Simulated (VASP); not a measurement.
A 62-atom supercell of MgO (rock salt) holds Mg vacancy with a neighbouring O vacancy in charge state +0. It is relaxed twice with PBE, with the total moment held at 0 and at 2 μB, and each energy is then computed with HSE06 at the fixed PBE geometry. The numbers are results of HSE06 screened hybrid, VASP's PBE PAW potentials (set 64) (plane waves; VASP), not measurements. Numerical set-up: PREC = Normal, LREAL = Auto, ISYM = 0, EDIFF = 1E-5, 400 eV cut-off, 1×1×1 Γ-centred mesh, Gaussian smearing of 0.050 eV, potentials Mg O.

The supercell is sampled at Γ alone, which is coarse: total energies, pressure and levels can be off, energies of defects by several tenths of an eV.

Problem. Which spin state lies lower, and by how much?

Solution. The state with 0 μB lies lower, by 3.09 eV.

The cell is a supercell with a defect, built from MgO (rock salt). The cell's shape and the atoms' positions come from PBE relaxations.
